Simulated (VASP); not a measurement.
Computed with HSE06 screened hybrid, VASP's PBE PAW potentials (set 64) (plane waves; VASP 6.6.1).

The input files of a VASP run:

### POSCAR
```
MgC62
1
    7.1465551589     0.0000000000     0.0000000000
    0.0000000000     7.1465551589     0.0000000000
    0.0000000000     0.0000000000     7.1465551589
C Mg
62 1
Direct
  0.4986978785   0.9989778191   0.9986233756
  0.6236975276   0.1269217167   0.1265323321
  0.7484922675   0.2518761102   0.0009587707
  0.8739595566   0.3774635157   0.1260853866
  0.7484323973   0.0012878330   0.2515393939
  0.8738849545   0.1264227443   0.3771601736
  0.9990161970   0.0009013726   0.0006714570
  0.1230065996   0.1267489503   0.1264858270
  0.2469582848   0.2491705435   0.9991123655
  0.3746045592   0.3758264458   0.1252688963
  0.4996055733   0.5006485223   0.9997160881
  0.6249697168   0.6272056863   0.1239608041
  0.7500701166   0.7531608551   0.9988435554
  0.8739261274   0.8774895326   0.1263109079
  0.2469894765   0.9994193296   0.2488962700
  0.3746984568   0.1256000010   0.3755432686
  0.4866703348   0.2361627807   0.2358077021
  0.7619994161   0.5137490579   0.2359208474
  0.8751157884   0.6264313925   0.3756441948
  0.4996637718   0.0000251428   0.5003661453
  0.6250854230   0.1242309525   0.6269774408
  0.7619351342   0.2362931003   0.5134350800
  0.8751007944   0.3759303356   0.6261569369
  0.7501842391   0.9991008103   0.7528182267
  0.8740298421   0.1266019883   0.8771996957
  0.0003361758   0.5003211889   0.9987949767
  0.1233801847   0.6270295392   0.1238785428
  0.2496821408   0.7500890578   0.9989055449
  0.3734372814   0.8775120551   0.1232988153
  0.9982464933   0.2519558773   0.2516944126
  0.1238876483   0.3762616455   0.3760028111
  0.2483059381   0.5006849024   0.2500114877
  0.3614112760   0.6403799792   0.3627607414
  0.4984364551   0.7524649124   0.2493351070
  0.6238792922   0.8768331871   0.3757980567
  0.0003222906   0.9991484187   0.4999700587
  0.1234469743   0.1242047911   0.6267479191
  0.2484775367   0.2502962576   0.5003786313
  0.3616082287   0.3631037450   0.6400661144
  0.6368141038   0.6404859765   0.6401542712
  0.7488974363   0.7511446735   0.5004830530
  0.8766037428   0.8772095015   0.6272672217
  0.2497237471   0.9991494988   0.7497892219
  0.3734699824   0.1236069409   0.8772209367
  0.4985671098   0.2496025252   0.7521773696
  0.6239221063   0.3761352188   0.8765437808
  0.7488802873   0.5008408731   0.7508392683
  0.8765471983   0.6275882305   0.8769665974
  0.0002657582   0.7524925543   0.2494401322
  0.1232676569   0.8775750208   0.3761945403
  0.9993864616   0.5003773685   0.5001010916
  0.1251412097   0.6246855861   0.6244361857
  0.2494829273   0.7502964423   0.4990346135
  0.3751608735   0.8753865538   0.6245208756
  0.0003632721   0.2497416701   0.7521855089
  0.1233378005   0.3765078829   0.8772483562
  0.2496727979   0.4993168705   0.7498993908
  0.3751553865   0.6248524616   0.8750962042
  0.4998804121   0.7497858655   0.7494518535
  0.6248644532   0.8777312848   0.8774260274
  0.0005955903   0.7499431630   0.7496966985
  0.1247415762   0.8756710114   0.8754433933
  0.5616877598   0.4384957295   0.4379060459
```

### KPOINTS
```
Automatic mesh
0
Gamma
1 1 1
0 0 0
```

### INCAR
```
SYSTEM = MgC62
PREC = Normal
ENCUT = 400
EDIFF = 1E-5
NELM = 50
ALGO = Normal
LREAL = Auto
LASPH = .TRUE.
ISMEAR = 0
SIGMA = 0.05
GGA = PE
LWAVE = .FALSE.
LCHARG = .FALSE.
NELMIN = 4
ISYM = 0
NELECT = 249.0
ISPIN = 2
NUPDOWN = 3
MAGMOM = 63*0.0476
LORBIT = 10
HFSCREEN = 0.2
AEXX = 0.25
LHFCALC = .TRUE.
PRECFOCK = Fast
ISIF = 0
```

POTCAR, in this order: C Mg (PBE.64 set). Program: vasp_gam. Read from the step before: WAVECAR.

The run wrote:

**OUTCAR**
```
 ion  position               nearest neighbor table
   1  0.499  0.999  0.999-  60 1.52  44 1.53  29 1.53   2 1.57
   2  0.624  0.127  0.127-  17 1.48   3 1.55   5 1.55   1 1.57
   3  0.748  0.252  0.001-  46 1.54  25 1.55   2 1.55   4 1.55
   4  0.874  0.377  0.126-  18 1.48  30 1.55   3 1.55  26 1.55
   5  0.748  0.001  0.252-  35 1.54  14 1.55   2 1.55   6 1.55
   6  0.874  0.126  0.377-  22 1.48  30 1.55   5 1.55  36 1.55
   7  0.999  0.001  0.001-  14 1.54  25 1.54   8 1.55  62 1.55
   8  0.123  0.127  0.126-  15 1.54   9 1.54  30 1.55   7 1.55
   9  0.247  0.249  0.999-  56 1.54   8 1.54  44 1.54  10 1.57
  10  0.375  0.376  0.125-  17 1.50  11 1.55  32 1.55   9 1.57  63 2.64
  11  0.500  0.501  1.000-  46 1.53  58 1.54  10 1.55  12 1.55
  12  0.625  0.627  0.124-  18 1.50  13 1.55  11 1.55  34 1.56  63 2.66
  13  0.750  0.753  0.999-  60 1.53  48 1.54  14 1.55  12 1.55
  14  0.874  0.877  0.126-   7 1.54  49 1.55   5 1.55  13 1.55
  15  0.247  0.999  0.249-  50 1.54   8 1.54  29 1.54  16 1.57
  16  0.375  0.126  0.376-  17 1.50  20 1.55  38 1.55  15 1.57  63 2.64
  17  0.487  0.236  0.236-   2 1.48  10 1.50  16 1.50  63 2.11
  18  0.762  0.514  0.236-   4 1.48  12 1.50  19 1.52  63 2.10
  19  0.875  0.626  0.376-  18 1.52  51 1.55  41 1.55  49 1.56  63 2.65
  20  0.500  0.000  0.500-  35 1.53  54 1.54  16 1.55  21 1.55
  21  0.625  0.124  0.627-  22 1.50  24 1.55  20 1.55  45 1.56  63 2.66
  22  0.762  0.236  0.513-   6 1.48  21 1.50  23 1.52  63 2.10
  23  0.875  0.376  0.626-  22 1.52  51 1.55  47 1.55  55 1.56  63 2.65
  24  0.750  0.999  0.753-  60 1.53  42 1.54  25 1.55  21 1.55
...
```

File OSZICAR:
```
       N       E                     dE             d eps       ncg     rms          rms(c)
DAV:   1    -0.653650517185E+03   -0.65365E+03   -0.83460E+00   632   0.796E+00    0.396E+00
DAV:   2    -0.653685318416E+03   -0.34801E-01   -0.17449E-01   704   0.991E-01    0.240E+00
DAV:   3    -0.653670551771E+03    0.14767E-01   -0.22469E-02   720   0.380E-01    0.131E+00
DAV:   4    -0.653666145256E+03    0.44065E-02   -0.54713E-03   696   0.189E-01    0.697E-01
DAV:   5    -0.653664827541E+03    0.13177E-02   -0.11963E-03   716   0.937E-02    0.375E-01
DAV:   6    -0.653664434090E+03    0.39345E-03   -0.30351E-04   692   0.479E-02    0.202E-01
DAV:   7    -0.653664315746E+03    0.11834E-03   -0.68594E-05   692   0.235E-02    0.110E-01
DAV:   8    -0.653664279376E+03    0.36370E-04   -0.17721E-05   440   0.128E-02    0.614E-02
DAV:   9    -0.653664268984E+03    0.10392E-04   -0.76635E-06   412   0.905E-03    0.325E-02
DAV:  10    -0.653664266274E+03    0.27105E-05   -0.18114E-06   404   0.434E-03
   1 F= -.65366427E+03 E0= -.65366427E+03  d E =-.243923E-11  mag=     3.0000
```

**OUTCAR**
```
------------------------ aborting loop because EDIFF is reached ----------------------------------------
  volume of cell :      365.00
      direct lattice vectors                 reciprocal lattice vectors
     7.146555159  0.000000000  0.000000000     0.139927556  0.000000000  0.000000000
     0.000000000  7.146555159  0.000000000     0.000000000  0.139927556  0.000000000
     0.000000000  0.000000000  7.146555159     0.000000000  0.000000000  0.139927556
 POSITION                                       TOTAL-FORCE (eV/Angst)
 -----------------------------------------------------------------------------------
      3.56397      7.13925      7.13672        -0.037349      0.009276      0.018966
      4.45729      0.90705      0.90427         0.011928     -0.046895     -0.029866
      5.34914      1.80005      0.00685        -0.007137     -0.006294      0.012814
      6.24580      2.69756      0.90108         0.104264     -0.038719     -0.087741
      5.34871      0.00920      1.79764        -0.007496      0.018764     -0.006216
      6.24527      0.90349      2.69540         0.110717     -0.093419     -0.039009
      7.13952      0.00644      0.00480        -0.031038      0.017161      0.004548
      0.87907      0.90582      0.90394         0.020764     -0.035100     -0.033949
      1.76490      1.78071      7.14021        -0.003485      0.005857      0.038400
      2.67713      2.68586      0.89524        -0.026650      0.002256     -0.013734
      3.57046      3.57791      7.14453         0.016416     -0.011188     -0.004160
      4.46638      4.48236      0.88589        -0.018631      0.047456     -0.034546
      5.36042      5.38251      7.13829        -0.027947     -0.022436      0.038139
      6.24556      6.27103      0.90269         0.042879     -0.005147     -0.020166
      1.76512      7.14241      1.77875        -0.006705      0.040589      0.000814
      2.67780      0.89761      2.68384        -0.031040     -0.024632      0.001028
      3.47802      1.68775      1.68521         0.045852     -0.050859     -0.048033
      5.44567      3.67154      1.68602         0.045263      0.004831     -0.081979
      6.25406      4.47683      2.68456         0.052233      0.047881      0.051616
      3.57087      0.00018      3.57589         0.010850     -0.000407     -0.012327
      4.46721      0.88782      4.48073        -0.033688     -0.037846      0.032332
      5.44521      1.68868      3.66929         0.048107     -0.079264      0.007775
      6.25396      2.68661      4.47487         0.059738      0.055029      0.045670
      5.36123      7.14013      5.38006        -0.038223      0.046707     -0.012084
      6.24630      0.90477      6.26896         0.034000     -0.027107     -0.006896
      0.00240      3.57557      7.13794        -0.059986     -0.002658      0.053325
      0.88174      4.48110      0.88530         0.042088     -0.015400      0.027193
      1.78437      5.36055      7.13873        -0.034781      0.018703     -0.001447
      2.66879      6.27119      0.88116         0.038220     -0.021641      0.021390
      7.13402      1.80062      1.79875        -0.025392      0.003043     -0.003535
      0.88537      2.68897      2.68712         0.050822      0.010894      0.010327
      1.77453      3.57817      1.78672        -0.047011     -0.046455     -0.061351
      2.58285      4.57651      2.59249        -0.044792      0.096072     -0.009646
      3.56210      5.37753      1.78189         0.032560      0.049545     -0.064319
      4.45859      6.26634      2.68566        -0.007725     -0.026006      0.012399
      0.00230      7.14047      3.57306        -0.061946      0.050519      0.007711
      0.88222      0.88764      4.47909         0.045026      0.015631     -0.021795
      1.77576      1.78876      3.57598        -0.069242     -0.047266     -0.040707
      2.58425      2.59494      4.57427        -0.041530     -0.026023      0.084144
      4.55103      4.57727      4.57490        -0.032012      0.058638      0.066912
      5.35204      5.36810      3.57673         0.028524      0.019057      0.011081
      6.26470      6.26903      4.48280         0.009056     -0.024256     -0.016814
      1.78466      7.14048      5.35841        -0.041736      0.012627      0.025914
      2.66902      0.88336      6.26911         0.030667      0.016023     -0.029737
      3.56304      1.78380      5.37548         0.017660     -0.053208      0.050109
      4.45889      2.68807      6.26427        -0.013131      0.005464     -0.027586
      5.35191      3.57929      5.36591         0.033258      0.007613      0.021993
      6.26429      4.48509      6.26729         0.012454     -0.018105     -0.034646
      0.00190      5.37773      1.78264        -0.063637     -0.013567     -0.006852
      0.88094      6.27164      2.68850         0.048637     -0.050419     -0.004854
      7.14217      3.57597      3.57400        -0.015456     -0.003005      0.000641
      0.89433      4.46435      4.46257         0.041198      0.012496      0.005451
      1.78294      5.36203      3.56638        -0.083353      0.084788      0.020140
      2.68111      6.25600      4.46317        -0.007236     -0.009471      0.014778
      0.00260      1.78479      5.37554        -0.074813     -0.000238     -0.014486
      0.88144      2.69073      6.26930         0.047193     -0.006884     -0.054472
      1.78430      3.56840      5.35920        -0.116717      0.028850      0.107453
      2.68107      4.46554      6.25392         0.000458      0.007676     -0.011975
      3.57242      5.35839      5.35600        -0.003256      0.042926      0.043647
      4.46563      6.27276      6.27057         0.040890     -0.007498     -0.013832
      0.00426      5.35951      5.35775        -0.030263      0.025920      0.021692
      0.89147      6.25803      6.25640         0.008835      0.005708     -0.005123
      4.01413      3.13373      3.12952         0.012845     -0.016589     -0.004519
 -----------------------------------------------------------------------------------
    total drift:                               -0.019604     -0.047369     -0.032063
  FREE ENERGIE OF THE ION-ELECTRON SYSTEM (eV)
  ---------------------------------------------------
  free  energy   TOTEN  =      -653.6642662738 eV

  energy  without entropy=     -653.6642662738  energy(sigma->0) =     -653.66426627

  exchange ACFDT corr.  =         0.00000000  see jH, gK, PRB 81, 115126

 total charge

# of ion       s       p       d       tot
------------------------------------------
    1        0.842   1.746   0.000   2.588
    2        0.833   1.751   0.000   2.584
    3        0.830   1.740   0.000   2.571
    4        0.832   1.755   0.000   2.586
    5        0.830   1.740   0.000   2.571
    6        0.832   1.755   0.000   2.586
    7        0.831   1.742   0.000   2.573
    8        0.830   1.746   0.000   2.576
    9        0.835   1.731   0.000   2.566
   10        0.832   1.738   0.000   2.570
   11        0.830   1.747   0.000   2.577
   12        0.831   1.746   0.000   2.577
   13        0.834   1.742   0.000   2.576
   14        0.831   1.745   0.000   2.575
   15        0.835   1.731   0.000   2.566
   16        0.832   1.738   0.000   2.570
   17        0.858   1.737   0.000   2.594
   18        0.853   1.745   0.000   2.598
   19        0.831   1.739   0.000   2.570
   20        0.830   1.747   0.000   2.577
   21        0.832   1.746   0.000   2.577
   22        0.853   1.745   0.000   2.598
   23        0.831   1.739   0.000   2.570
   24        0.834   1.742   0.000   2.576
   25        0.830   1.745   0.000   2.575
...
```
(Selected blocks of OUTCAR.)

The cell is charged, with a uniform compensating background. The supercell is sampled at Γ alone, which is coarse: total energies, pressure and levels can be off, energies of defects by several tenths of an eV.

The cell is a supercell with a defect, built from C (diamond): Mg_C-vac_C, charge +1. Its total moment is held at 3 μB (NUPDOWN), a high-spin state that need not be the ground state; a low-spin run would have to be compared. The cell's shape comes from a PBE relaxation.
